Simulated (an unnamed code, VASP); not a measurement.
# Sb in two plane-wave programs, part 2 of 2

Wanted: the spread between two codes on one cell, functional and k mesh. The cell is taken from a series of runs on this material, whose earlier steps may have relaxed, scaled, displaced or heated it; both programs get it as it stands.

VASP 6.6.1 and the unnamed code.

So far: Set-up; VASP: zone-centre phonons, PBE, pair 1; the unnamed code: zone-centre phonons, PBE, pair 1; Side by side.

## Step 5: unnamed code: zone-centre phonons, PBE, pair 2

Level of this step: the unnamed code beside VASP: Kohn-Sham DFT, plane waves, PBE (unnamed code).

Second derivatives magnify differences that forces hide, and they need a tight electronic threshold.

The cell is taken from a series of runs on this material, whose earlier steps may have relaxed, scaled, displaced or heated it; both programs get it as it stands.

input.yaml

```yaml
crystal:
  lattice:
    - [4.2881878487, 0.0, 0.0]
    - [-2.1440939243, 3.5708457818, 0.0]
    - [0.0, 0.0, 27.08]
  atoms:
    - { symbol: Sb, position: [0.3315610165, 0.663122033, 0.3988888362] }
    - { symbol: Sb, position: [0.6684389835, 0.336877967, 0.339663601] }
  periodic: [true, true, false]
kpoints:
  mp_grid: { grid: [9, 9, 1] }
hamiltonian:
  xc: pbe
  pseudopotentials: { kind: paw, paw: { folder: soft_1 } }
scf:
  occupations: { method: fixed }
output:
  eigenvalues: true
phonons:
  method: dfpt
```

Launch:

```console
$ dft run input.yaml --threads 4 --pin off --max-ram 16384MiB --backend cpu --events-out ev --progress --plain --runs-dir out
```

Numbers of over 12 decimals in the logs are rounded to 6 here.

Log:

```text
[...]
Crystal: 2 atoms, lattice volume = 414.661 Å³
Basis set: ecut = 420 eV, 8027 PW (Γ), exchange–correlation on 60×60×384 points (8 copies of the dense FFT grid, shifted against one another)
Bands: 19, of which v1, the nominal top of the filled ones, is band 15 counted from 1 (14 counted from 0)
Symmetry: 4 space group operations
[...]
k-point 2: bands = [... 11 lower, -11.2386, -7.1207, -5.9877, -5.2412, -3.5994, -1.6623, -1.4674, -0.0120]
  k-point 24: bands = [... 11 lower, -12.0686, -7.4619, -7.3787, -5.6763, -2.5172, -2.2697, -1.0254, 0.9617]
[...]
ASR residual: 1.642e-4 → 0.000e0 eV/Å²; symmetrization residual: 2.534e-5 eV/Å²
[...]
ASR residual per site (eV/Å²): 1.64e-4 1.12e-4
  Γ frequencies (cm⁻¹): 0.00 0.00 0.00 153.17 156.85 193.25
[...]
[key lines of the parts left out:]
SCF converged after 9 iterations
Free energy (F): -12968.970447 eV
Fermi energy:    -4.921827 eV
```

The job ended after 34 s (4 threads of Arm Neoverse V1, shared host; peak memory 1.2 GiB).

## Step 6: VASP: zone-centre phonons, PBE, pair 2

The same cell, functional and mesh now go to VASP, with its own data sets.

INCAR

```
SYSTEM = Sb
PREC = Accurate
ENCUT = 500
EDIFF = 1E-08
NELM = 120
ISMEAR = 0
SIGMA = 0.01
LREAL = .FALSE.
ALGO = Normal
GGA = PE
NBANDS = 11
LORBIT = 11
LWAVE = .FALSE.
LCHARG = .FALSE.
ISIF = 2
IBRION = 8
LASPH = .TRUE.
GGA_COMPAT = .FALSE.
EFERMI = MIDGAP
NELMDL = -8
KPAR = 2
```

POSCAR

```
Sb
1.0
    4.2881878487      0.0000000000      0.0000000000
   -2.1440939243      3.5708457818      0.0000000000
    0.0000000000      0.0000000000     27.0800000000
Sb
2
Direct
    0.3315610165      0.6631220330      0.3988888362
    0.6684389835      0.3368779670      0.3396636010
```

KPOINTS

```
Automatic mesh
0
Gamma
9 9 1
0 0 0
```

Potentials, in the order of the species: Sb (PBE family, release 64).

Launch:

```console
$ mpirun -np 2 vasp_std
```

Log:

```text
[... set-up lines as in an earlier step ...]
 entering main loop
       N       E                     dE             d eps       ncg     rms          rms(c)
DAV:   1     0.540551434338E+02    0.54055E+02   -0.24002E+03   550   0.529E+02
DAV:   2    -0.294847685443E+01   -0.57004E+02   -0.52756E+02   852   0.835E+01
DAV:   3    -0.804255377025E+01   -0.50941E+01   -0.50787E+01   773   0.328E+01
DAV:   4    -0.811984922541E+01   -0.77295E-01   -0.77284E-01   705   0.503E+00
[...]
DAV:  24    -0.808194137856E+01   -0.79606E-07   -0.31209E-10   637   0.705E-05    0.535E-06
DAV:  25    -0.808194139361E+01   -0.15046E-07    0.76774E-10   554   0.225E-05    0.217E-06
DAV:  26    -0.808194139795E+01   -0.43400E-08    0.83416E-10   433   0.102E-05
   1 F= -.80819414E+01 E0= -.80819414E+01  d E =0.000000E+00
 Linear response reoptimize wavefunctions to high precision
DAV:   1    -0.808194139858E+01   -0.62789E-09    0.85622E-10   554   0.409E-06
DAV:   2    -0.808194139857E+01    0.31832E-11    0.85856E-10   422   0.889E-07
 Linear response DOF=           3
 Linear response progress:
[...]
RMM:   9    -0.232571444275E-01    0.54870E-07   -0.77217E-10  1036   0.108E-04    0.129E-05
RMM:  10    -0.232572011016E-01   -0.56674E-07   -0.34708E-10  1006   0.490E-05    0.250E-06
RMM:  11    -0.232571995234E-01    0.15781E-08   -0.55721E-11  1059   0.126E-05    0.142E-06
 first order change of Fermi-energy  -0.41187E+00
 force on displaced ion       1 direction 2 :  -0.000  -5.657   0.258
 Linear response progress:
  Degree of freedom:   3/  3
       N       E                     dE             d eps       ncg     rms          rms(c)
RMM:   1    -0.418056536032E-01   -0.41806E-01    0.28336E-02  1079   0.112E+00
RMM:   2    -0.412287767427E-01    0.57688E-03   -0.16502E-03   919   0.236E-01    0.692E-02
RMM:   3    -0.409567202226E-01    0.27206E-03   -0.16768E-04   992   0.686E-02    0.405E-02
RMM:   4    -0.407365222722E-01    0.22020E-03   -0.15369E-04  1019   0.538E-02    0.119E-02
[...]
RMM:  17    -0.407627151940E-01   -0.21220E-07   -0.89744E-08  1068   0.168E-05    0.656E-06
RMM:  18    -0.407626863253E-01    0.28869E-07   -0.49478E-08  1059   0.139E-05    0.128E-06
RMM:  19    -0.407626922250E-01   -0.58997E-08   -0.31961E-08   954   0.327E-06    0.110E-06
 first order change of Fermi-energy   0.21021E+01
 force on displaced ion       1 direction 3 :   0.000   0.256  -8.618
 Linear response finished
```

Hardware: 2 MPI ranks of Intel Xeon 6975P-C (Granite Rapids), shared host.

Parts of OUTCAR (step 6):

```text
  Total       -1.0407155     -0.2180567      0.1248504     -0.0000000     -0.0023790     -0.0000000
  in kB       -4.0211385     -0.8425323      0.4823996     -0.0000000     -0.0091920     -0.0000000
  external PRESSURE =      -1.4604237 kB  Pullay stress =       0.0000000 kB

 POSITION                                       TOTAL-FORCE (eV/Angst)
 -----------------------------------------------------------------------------------
      0.00000      2.36791     10.80191        -0.000000     -0.001459      0.079069
      2.14409      1.20294      9.19809         0.000000      0.001459     -0.079069
 -----------------------------------------------------------------------------------
    total drift:                               -0.000000     -0.000000      0.000002

[... 1 part as in an earlier step ...]

[... 1 further part left out ...]
```

## Step 7: Side by side

What differs besides the data sets and the points named for the pairs above, as far as they apply: the data sets hold 30 valence electrons in the unnamed code (on its PAW soft_1 files) and 10 in VASP. Total energies have different zeros and are not compared.

Compared:

| quantity | unnamed code | VASP | difference |
| --- | --- | --- | --- |
| optical mode 1 (cm⁻¹) | 153.2 | 155.0 | -1.17 % |
| optical mode 2 (cm⁻¹) | 156.8 | 158.7 | -1.14 % |
| optical mode 3 (cm⁻¹) | 193.2 | 196.5 | -1.64 % |

Modes are paired by rising frequency, not by their patterns, so a pair may set unlike modes beside each other; they are those without the splitting of longitudinal modes. Where the cell holds vacuum, a pressure given here is an average over it and none of the material.

## Step 8: unnamed code: zone-centre phonons, PBE, pair 3

Second derivatives magnify differences that forces hide, and they need a tight electronic threshold.

The cell is taken from a series of runs on this material, whose earlier steps may have relaxed, scaled, displaced or heated it; both programs get it as it stands.

input.yaml, the sections that differ from step 5:

```yaml
crystal:
  lattice:
    - [4.1232575468, 0.0, 0.0]
    - [-2.0616287734, 3.7136796131, 0.0]
    - [0.0, 0.0, 27.08]
  atoms:
    - { symbol: Sb, position: [0.3349133255, 0.6698266511, 0.3988892315] }
    - { symbol: Sb, position: [0.6650866745, 0.3301733489, 0.3396632057] }
  periodic: [true, true, false]
# kpoints, hamiltonian, scf, output, phonons: as in step 5
```

Launch:

```console
$ dft run input.yaml --threads 4 --pin off --max-ram 16384MiB --backend cpu --events-out ev --progress --plain --runs-dir out
```

Log:

```text
[...]
Crystal: 2 atoms, lattice volume = 414.661 Å³
Basis set: ecut = 420 eV, 8053 PW (Γ), exchange–correlation on 60×60×384 points (8 copies of the dense FFT grid, shifted against one another)
Bands: 19, of which v1, the nominal top of the filled ones, is band 15 counted from 1 (14 counted from 0)
Symmetry: 4 space group operations
[...]
k-point 2: bands = [... 11 lower, -11.3071, -7.2744, -5.6104, -5.3061, -3.2873, -1.6304, -1.4870, -0.0606]
  k-point 24: bands = [... 11 lower, -12.0697, -7.5340, -7.4003, -5.6247, -2.5102, -2.4013, -1.4333, 0.6542]
[...]
ASR residual: 1.237e-4 → 0.000e0 eV/Å²; symmetrization residual: 5.695e-6 eV/Å²
[...]
ASR residual per site (eV/Å²): 1.11e-4 1.24e-4
  Γ frequencies (cm⁻¹): 0.00 0.00 0.00 153.04 157.03 193.24
[...]
[key lines of the parts left out:]
SCF converged after 9 iterations
Free energy (F): -12968.969979 eV
Fermi energy:    -4.913202 eV
```

Run time: 39 s. Hardware: 4 threads of Arm Neoverse V1, shared host; peak memory 1.2 GiB.

## Step 9: VASP: zone-centre phonons, PBE, pair 3

The same cell, functional and mesh now go to VASP, with its own data sets.

INCAR is that of step 6.

POSCAR

```
Sb
1.0
    4.1232575468      0.0000000000      0.0000000000
   -2.0616287734      3.7136796131      0.0000000000
    0.0000000000      0.0000000000     27.0800000000
Sb
2
Direct
    0.3349133256      0.6698266512      0.3988892315
    0.6650866746      0.3301733490      0.3396632057
```

KPOINTS is that of step 6.

Launch:

```console
$ mpirun -np 2 vasp_std
```

Log:

```text
[... set-up lines as in an earlier step ...]
 entering main loop
       N       E                     dE             d eps       ncg     rms          rms(c)
DAV:   1     0.539848153107E+02    0.53985E+02   -0.24239E+03   550   0.534E+02
DAV:   2    -0.278778372806E+01   -0.56773E+02   -0.52434E+02   853   0.840E+01
DAV:   3    -0.804188516802E+01   -0.52541E+01   -0.52366E+01   814   0.333E+01
DAV:   4    -0.811938687973E+01   -0.77502E-01   -0.77488E-01   691   0.498E+00
[...]
DAV:  24    -0.808147117411E+01   -0.78269E-07   -0.30093E-10   626   0.692E-05    0.511E-06
DAV:  25    -0.808147119016E+01   -0.16043E-07    0.75246E-10   530   0.228E-05    0.174E-06
DAV:  26    -0.808147119414E+01   -0.39870E-08    0.83835E-10   432   0.988E-06
   1 F= -.80814712E+01 E0= -.80814712E+01  d E =0.000000E+00
 Linear response reoptimize wavefunctions to high precision
DAV:   1    -0.808147119476E+01   -0.61459E-09    0.84634E-10   534   0.420E-06
DAV:   2    -0.808147119476E+01    0.00000E+00    0.85401E-10   449   0.101E-06
 Linear response DOF=           3
 Linear response progress:
[...]
RMM:   9    -0.235998331496E-01    0.42555E-07   -0.12492E-09  1040   0.112E-04    0.143E-05
RMM:  10    -0.235998649561E-01   -0.31806E-07   -0.45836E-10  1015   0.552E-05    0.434E-06
RMM:  11    -0.235998741627E-01   -0.92066E-08   -0.16248E-10  1052   0.145E-05    0.202E-06
 first order change of Fermi-energy   0.12743E+01
 force on displaced ion       1 direction 2 :  -0.000  -5.387  -0.248
 Linear response progress:
  Degree of freedom:   3/  3
       N       E                     dE             d eps       ncg     rms          rms(c)
RMM:   1    -0.417645993649E-01   -0.41765E-01    0.28518E-02  1083   0.112E+00
RMM:   2    -0.412238096341E-01    0.54079E-03   -0.16487E-03   930   0.236E-01    0.692E-02
RMM:   3    -0.409514232316E-01    0.27239E-03   -0.17001E-04   995   0.687E-02    0.406E-02
RMM:   4    -0.407309209284E-01    0.22050E-03   -0.15615E-04  1018   0.538E-02    0.119E-02
[...]
RMM:  17    -0.407567659439E-01   -0.17070E-07    0.21551E-08  1064   0.165E-05    0.629E-06
RMM:  18    -0.407567417619E-01    0.24182E-07    0.50280E-09  1055   0.127E-05    0.101E-06
RMM:  19    -0.407567464662E-01   -0.47042E-08    0.43657E-09   953   0.344E-06    0.998E-07
 first order change of Fermi-energy   0.31978E+01
 force on displaced ion       1 direction 3 :  -0.000  -0.250  -8.621
 Linear response finished
```

Hardware: 2 MPI ranks of Intel Xeon 6975P-C (Granite Rapids), shared host.

From OUTCAR (step 9):

```text
  Total       -0.1797354     -1.0749857      0.1255101      0.0000000      0.0031106      0.0000000
  in kB       -0.6944655     -4.1535525      0.4849485      0.0000000      0.0120189      0.0000000
  external PRESSURE =      -1.4543565 kB  Pullay stress =       0.0000000 kB

 POSITION                                       TOTAL-FORCE (eV/Angst)
 -----------------------------------------------------------------------------------
      0.00000      2.48752     10.80192         0.000000      0.001973      0.079398
      2.06163      1.22616      9.19808         0.000000     -0.001973     -0.079398
 -----------------------------------------------------------------------------------
    total drift:                               -0.000000      0.000000      0.000003

[... 1 part as in an earlier step ...]

[... 1 further part left out ...]
```

## Step 10: Comparison

What differs besides the data sets and the points named for the pairs above, as far as they apply: the data sets hold 30 valence electrons in the unnamed code (on its PAW soft_1 files) and 10 in VASP. Total energies have different zeros and are not compared.

Both answers:

| quantity | unnamed code | VASP | difference |
| --- | --- | --- | --- |
| optical mode 1 (cm⁻¹) | 153.0 | 154.9 | -1.17 % |
| optical mode 2 (cm⁻¹) | 157.0 | 158.9 | -1.15 % |
| optical mode 3 (cm⁻¹) | 193.2 | 196.5 | -1.64 % |

Modes are paired by rising frequency, not by their patterns, so a pair may set unlike modes beside each other; they are those without the splitting of longitudinal modes. Where the cell holds vacuum, a pressure given here is an average over it and none of the material.

## Step 11: Outcome

| Quantity | Value |
| --- | --- |
| r.m.s. difference of the optical zone-centre modes, each program's sorted by frequency (zone-centre phonons, PBE, pair 1) | 2.4 cm⁻¹ |
| difference in optical mode 3 (zone-centre phonons, PBE, pair 1) | -1.7 % |
| r.m.s. difference of the optical zone-centre modes, each program's sorted by frequency (zone-centre phonons, PBE, pair 2) | 2.4 cm⁻¹ |
| difference in optical mode 3 (zone-centre phonons, PBE, pair 2) | -1.6 % |
| r.m.s. difference of the optical zone-centre modes, each program's sorted by frequency (zone-centre phonons, PBE, pair 3) | 2.4 cm⁻¹ |
| difference in optical mode 3 (zone-centre phonons, PBE, pair 3) | -1.6 % |

What this shows: The r.m.s. difference of the optical zone-centre modes, each program's sorted by frequency is 2.4 cm⁻¹ (zone-centre phonons, PBE, pair 1). The data sets hold unlike numbers of valence electrons (30 in the unnamed code and 10 in VASP), so part of the differences may come from the potentials. Among the rows given in per cent, the largest difference of the zone-centre phonons, PBE, pair 1 pair is in optical mode 3, -1.7 %. Among the rows given in per cent, the largest difference of the zone-centre phonons, PBE, pair 2 pair is in optical mode 3, -1.6 %. Among the rows given in per cent, the largest difference of the zone-centre phonons, PBE, pair 3 pair is in optical mode 3, -1.6 %. 1 further pair of this series is not shown here. How closely two codes agree says nothing of how well the functional describes the real material.

[Lines on the potential files, build, host, timing and source positions are cut from VASP's logs without a mark.]

[Logs are printed without paths, hosts, clocks, repeated set-up lines and the standing remarks that a program may print on its own settings, such as how far it seeks lower states.]

[Hosts, paths, dates, database ids (printed as entryN), source tags and the programs' standing remarks are cut or masked in the printed files.]

[VASP runs that did not converge can be left out without a line of their own.]
